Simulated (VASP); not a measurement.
# EuZn5 (P1) in VASP: single point with PBE

Aim: the single point of EuZn5 with PBE.

Program: VASP 6.6.1. These are calculated values, not measurements. Logs are shortened: lines on timing, memory, paths and dates and some standing lists are left out, and cuts for length are marked.

## 1. The cell of the first run

The typed cell holds 6 atoms: a = 5.601 Å, b = 5.338 Å, c = 4.274 Å, α = 92.14°, β = 91.75°, γ = 60.02°.

## 2. Single point, PBE

The input, INCAR:

```
SYSTEM = EuZn5
PREC = Accurate
ENCUT = 600
EDIFF = 1E-6
ISMEAR = 0
SIGMA = 0.1731
LREAL = .False.
LASPH = .True.
NELM = 200
ALGO = Normal
ISIF = 2
LWAVE = .False.
LCHARG = .False.
GGA = PE
NBANDS = 48
GGA_COMPAT = .False.
LMAXMIX = 6
```

The input, KPOINTS:

```
Automatic mesh
0
Gamma
  4 4 4
  0 0.5 0
```

The input, POSCAR:

```
EuZn5
1.0
    2.8682690000      4.8095500000     -0.0842590000
   -2.6050210000      4.6575630000     -0.0997040000
    0.0122610000     -0.0843120000      4.2732040000
Zn Eu
5 1
Direct
    0.3344310000      0.3399390000      0.9939440000
    0.6471770000      0.6805650000      0.9947870000
    0.4870750000      0.4947050000      0.4963040000
    0.4802810000      0.0220180000      0.4769700000
    0.0172950000      0.4942360000      0.5003030000
    0.0031710000      0.9967430000      0.9934260000
```

Potentials or basis: VASP PAW PBE potentials, release 64 (Zn, Eu).

Launch:

```
$ cat potpaw_PBE.64/Zn/POTCAR potpaw_PBE.64/Eu/POTCAR > POTCAR
$ mpirun -np 1 vasp_std > vasp.out
```

OUTCAR:

```text
SYSTEM = EuZn5
   PREC = Accurate
   ENCUT = 600
   EDIFF = 1E-6
   ISMEAR = 0
   LREAL = .False.
   LASPH = .True.
   NELM = 200
   ISIF = 2
   GGA = PE

 ion  position               nearest neighbor table
   1  0.334  0.340  0.994-   3 2.55   4 2.57   5 2.59   4 2.62   3 2.62   5 2.68   6 3.04   6 3.19
                             6 3.24
   2  0.647  0.681  0.995-   4 2.56   3 2.63   3 2.75   4 2.75   5 2.79   5 2.79   6 3.13   6 3.17
                             6 3.19
   3  0.487  0.495  0.496-   4 2.54   1 2.55   1 2.62   5 2.63   2 2.63   2 2.75   4 2.80   5 2.97

   4  0.480  0.022  0.477-   3 2.54   5 2.56   2 2.56   1 2.57   1 2.62   2 2.75   3 2.80   5 2.92

   5  0.017  0.494  0.500-   4 2.56   1 2.59   3 2.63   1 2.68   2 2.79   2 2.79   4 2.92   3 2.97

   6  0.003  0.997  0.993-   1 3.04   2 3.13   2 3.17   2 3.19   1 3.19   1 3.24

  LATTYP: Found a triclinic cell.
 ALAT       =     5.3375058217
 B/A-ratio  =     1.0258389990
 C/A-ratio  =     0.8007585196
 COS(alpha) =     0.0051402472
 COS(beta)  =     0.0372897994
 COS(gamma) =     0.4637003360

  Lattice vectors:

 A1 = (   2.6050210000,  -4.6575630000,   0.0997040000)
 A2 = (   5.4732900000,   0.1519870000,   0.0154450000)
 A3 = (   0.0122610000,  -0.0843120000,   4.2732040000)

Analysis of symmetry for initial positions (statically):
=====================================================================
 Subroutine PRICEL returns:
 Original cell was already a primitive cell.

 Routine SETGRP: Setting up the symmetry group for a
 triclinic supercell.

 Subroutine GETGRP returns: Found  1 space group operations
 (whereof  1 operations were pure point group operations)
 out of a pool of  2 trial point group operations.

The static configuration has the point symmetry C_1 .

Analysis of symmetry for dynamics (positions and initial velocities):
=====================================================================
 Subroutine PRICEL returns:
 Original cell was already a primitive cell.

 Routine SETGRP: Setting up the symmetry group for a
 triclinic supercell.

 Subroutine GETGRP returns: Found  1 space group operations
 (whereof  1 operations were pure point group operations)
 out of a pool of  2 trial point group operations.

The dynamic configuration has the point symmetry C_1 .

 Subroutine INISYM returns: Found  1 space group operations
 (whereof  1 operations are pure point group operations),
 and found     1 'primitive' translations

----------------------------------------------------------------------------------------

                                     Primitive cell

  volume of cell :     110.5815

  direct lattice vectors                    reciprocal lattice vectors
     2.868269000  4.809550000 -0.084259000     0.179906250  0.100654806  0.001469758
    -2.605021000  4.657563000 -0.099704000    -0.185791261  0.110847899  0.002720159
     0.012261000 -0.084312000  4.273204000    -0.000787562  0.004571055  0.234108891

  length of vectors
     5.600521211  5.337505822  4.274053260     0.206154818  0.216363233  0.234154837

  position of ions in fractional coordinates (direct lattice)
     0.334431000  0.339939000  0.993944000
     0.647177000  0.680565000  0.994787000
     0.487075000  0.494705000  0.496304000
     0.480281000  0.022018000  0.476970000
     0.017295000  0.494236000  0.500303000
     0.003171000  0.996743000  0.993426000

  ion indices of the primitive-cell ions
   primitive index   ion index
                 1           1
                 2           2
                 3           3
                 4           4
                 5           5
                 6           6

----------------------------------------------------------------------------------------

 KPOINTS: Automatic mesh

Automatic generation of k-mesh.
 Grid dimensions read from file:
 generate k-points for:    4    4    4

 Generating k-lattice:

  Cartesian coordinates                     Fractional coordinates (reciprocal lattice)
     0.044976562  0.025163701  0.000367440     0.250000000  0.000000000 -0.000000000
    -0.046447815  0.027711975  0.000680040    -0.000000000  0.250000000  0.000000000
    -0.000196890  0.001142764  0.058527223     0.000000000 -0.000000000  0.250000000

  Length of vectors
     0.051538704  0.054090808  0.058538709

  Shift w.r.t. Gamma in fractional coordinates (k-lattice)
     0.000000000  0.500000000  0.000000000

 Subroutine IBZKPT returns following result:
 ===========================================

 Found     32 irreducible k-points:

 Following reciprocal coordinates:
            Coordinates               Weight
 -0.000000  0.125000 -0.000000      2.000000
  0.250000  0.125000 -0.000000      2.000000
  0.500000  0.125000 -0.000000      2.000000
 -0.250000  0.125000 -0.000000      2.000000
 -0.000000  0.375000 -0.000000      2.000000
  0.250000  0.375000 -0.000000      2.000000
[... 16 lines left out ...]
  0.500000 -0.125000  0.250000      2.000000
 -0.250000 -0.125000  0.250000      2.000000
 [... further k-points ...]
   k-points           NKPTS =     32   k-points in BZ     NKDIM =     32   number of bands    NBANDS=     48
   number of dos      NEDOS =    301   number of ions     NIONS =      6
   total plane-waves  NPLWV =  82944
   dimension x,y,z NGX =    48 NGY =   48 NGZ =   36
   dimension x,y,z NGXF=    96 NGYF=   96 NGZF=   72
   ions per type =               5   1
   NGX,Y,Z   is equivalent  to a cutoff of  14.25, 14.95, 14.00 a.u.
   NGXF,Y,Z  is equivalent  to a cutoff of  28.50, 29.90, 28.01 a.u.
 SYSTEM =  EuZn5
   PREC   = accura    normal or accurate (medium, high low for compatibility)
   ISTART =      0    job   : 0-new  1-cont  2-samecut
   ICHARG =      2    charge: 1-file 2-atom 10-const
   ISPIN  =      1    spin polarized calculation?
   LNONCOLLINEAR =      F non collinear calculations
   LSORBIT =      F    spin-orbit coupling
   LASPH  =      T    aspherical Exc in radial PAW
   ENCUT  =  600.0 eV  44.10 Ry    6.64 a.u.  11.19 10.66  8.54*2*pi/ulx,y,z
   NELM   =    200;   NELMIN=  2; NELMDL= -5     # of ELM steps
   EDIFF  = 0.1E-05   stopping-criterion for ELM
   LREAL  =      F    real-space projection
   EDIFFG = 0.1E-04   stopping-criterion for IOM
   NSW    =      0    number of steps for IOM
   IBRION =     -1    ionic relax: 0-MD 1-quasi-New 2-CG
   NFREE  =      0    steps in history (QN), initial steepest desc. (CG)
   ISIF   =      2    stress and relaxation
   ISYM   =      2    0-nonsym 1-usesym 2-fastsym
   POTIM  = 0.5000    time-step for ionic-motion
   TEBEG  =    0.0;   TEEND  =   0.0 temperature during run
   PSTRESS=    0.0 pullay stress
   NELECT =      77.0000    total number of electrons
   NUPDOWN=      -1.0000    fix difference up-down
   EMIN   =  10.00;   EMAX   =-10.00  energy-range for DOS
   EFERMI =   0.00;   METHOD = LEGACY
   ISMEAR =     0;   SIGMA  =   0.17  broadening in eV -4-tet -1-fermi 0-gaus
   EFERMI_NEDOS =   21; number of points for ismear=-14 and -15
   IALGO  =     38    algorithm
   IMIX   =      4    mixing-type and parameters
     AMIX     =   0.40;   BMIX     =  1.00
     AMIX_MAG =   1.60;   BMIX_MAG =  1.00
  volume/ion in A,a.u.               =      18.43       124.37
  Fermi-wavevector in a.u.,A,eV,Ry     =   1.451034  2.742056 28.647054  2.105499
  Thomas-Fermi vector in A             =   2.568577
   LORBIT       =      0    0 simple, 1 ext, 2 COOP (PROOUT), +10 PAW based schemes
   GGA     = PE    functional components
   LHFCALC =     F    Hartree Fock is set to
   AEXX    =    0.0000 exact exchange contribution
   IVDW    =     0    specifies the selected vdW correction
   LEPSILON=     F    determine dielectric tensor
   LRPA    =     F    only Hartree local field effects (RPA)
 non-spin polarized calculation
 Gauss-broadening in eV      SIGMA  =   0.17
  energy-cutoff  :      600.00
  volume of cell :      110.58
 maximum number of plane-waves:      3714
 NGX is ok and might be reduce to    48
   NGX = 23   NGY = 21   NGZ = 17

 number of electron      77.0000003 magnetization

 Free energy of the ion-electron system (eV)
  ---------------------------------------------------
  ext. energy  EPLUGINS =         0.00000000
  ---------------------------------------------------
  free energy    TOTEN  =       -11.55025399 eV

  energy without entropy =      -11.04454562  energy(sigma->0) =      -11.29739980

 E-fermi :   2.7080     XC(G=0): -10.9849

 val. band max:        2.7075153580   @ k =   0.2500   0.1250  -0.0000
 cond. band min:       2.7083416519   @ k =  -0.0000   0.1250   0.2500
 fundamental gap:      0.0008262939
 Fermi energy:         2.7080054909

 k-point     1 :      -0.0000    0.1250   -0.0000
  band No.  band energies     occupation
      1     -38.1708      2.00000
      2     -17.1198      2.00000
      3     -17.0951      2.00000
      4     -16.9858      2.00000
      5      -6.5443      2.00000
      6      -5.2704      2.00000
[... 40 lines left out ...]
     47       6.0561      0.00000
     48       6.9584      0.00000

 k-point     2 :       0.2500    0.1250   -0.0000
  band No.  band energies     occupation
      1     -38.1708      2.00000
      2     -17.1192      2.00000
      3     -17.1010      2.00000
      4     -16.9858      2.00000
      5      -6.4028      2.00000
      6      -5.2225      2.00000
[... 40 lines left out ...]
     47       6.1784      0.00000
     48       6.7567      0.00000

 k-point     3 :       0.5000    0.1250   -0.0000
  band No.  band energies     occupation
      1     -38.1706      2.00000
      2     -17.1306      2.00000
      3     -17.1042      2.00000
      4     -16.9856      2.00000
      5      -5.9582      2.00000
      6      -5.1135      2.00000
[... 1060 lines left out ...]
     47       6.5300      0.00000
     48       6.6294      0.00000

 k-point    24 :      -0.2500   -0.1250    0.2500
  band No.  band energies     occupation
      1     -38.1692      2.00000
      2     -17.1136      2.00000
      3     -17.0949      2.00000
      4     -17.0372      2.00000
      5      -6.0080      2.00000
      6      -5.2985      2.00000
[... 40 lines left out ...]
     47       6.0076      0.00000
     48       6.3075      0.00000

 [... further k-points ...]

------------------------ aborting loop because EDIFF is reached ----------------------------------------

  FORCE on cell =-STRESS in cart. coord.  units (eV):
  Direction    XX          YY          ZZ          XY          YZ          ZX
  --------------------------------------------------------------------------------------
  -------------------------------------------------------------------------------------
  Total       -1.0602640     -1.3193054     -1.2971696     -1.2567394      1.0875701     -0.2461360
  in kB      -15.3617941    -19.1149556    -18.7942370    -18.2084578     15.7574234     -3.5661790
  external PRESSURE =     -17.7569956 kB  Pullay stress =       0.0000000 kB

 VOLUME and BASIS-vectors are now :
 -----------------------------------------------------------------------------
  energy-cutoff  :      600.00
  volume of cell :      110.58
      direct lattice vectors                 reciprocal lattice vectors
     2.868269000  4.809550000 -0.084259000     0.179906250  0.100654806  0.001469758
    -2.605021000  4.657563000 -0.099704000    -0.185791261  0.110847899  0.002720159
     0.012261000 -0.084312000  4.273204000    -0.000787562  0.004571055  0.234108891

 POSITION                                       TOTAL-FORCE (eV/Angst)
 -----------------------------------------------------------------------------------
      0.08588      3.10795      4.18525         0.195376     -0.130842     -0.122338
      0.09559      6.19853      4.12854         0.158595      0.093300     -0.118248
      0.11443      4.60489      2.03044        -0.042769      0.828293      0.030834
      1.32607      2.37227      1.99553         0.762975     -0.408334      0.330752
     -1.23175      2.34293      2.08716        -0.757666     -0.402552     -0.108347
     -2.57526      4.57389      4.14547        -0.316512      0.020135     -0.012653
 -----------------------------------------------------------------------------------
    total drift:                               -0.000496     -0.000273      0.000677

  FREE ENERGIE OF THE ION-ELECTRON SYSTEM (eV)
  ---------------------------------------------------
  free  energy   TOTEN  =       -11.5502539868 eV

  energy  without entropy=      -11.0445456156  energy(sigma->0) =      -11.29739980
```

Run time: 23 min. Hardware: 1 thread of Intel Xeon 8259CL, shared host; peak memory 0.41 GiB.

What came out:

* Free energy: -11.5503 eV
* Pressure: -1.8 GPa
* Largest force: 0.926 eV/Å
* Band gap on the k mesh: zero (an odd number of electrons rules out a gap without spin polarisation)

Forces in eV/Å, atoms in the order of the input:
```
Zn   0.195 -0.131 -0.122
Zn   0.159  0.093 -0.118
Zn  -0.043  0.828  0.031
Zn   0.763 -0.408  0.331
Zn  -0.758 -0.403 -0.108
Eu  -0.317  0.020 -0.013
```

Levels at points of the mesh, in eV from the Fermi level:
```tsv
k point	band 35	band 36	band 37	band 38	band 39	band 40	band 41	band 42
(0.00, 0.12, 0.00)	-0.59	-0.28	-0.19	0.00	0.02	0.05	0.10	0.19
```

Caveat: the k points lie up to 0.37 Å⁻¹ apart, too coarse for converged energies and pressures of a metal; spin-orbit coupling is left out, which moves the levels of the heavy elements; semilocal functionals describe open f shells poorly, which spoils levels, moments and volumes. Spin polarisation is off, so any magnetic state and its effect on volume and gap are missing.
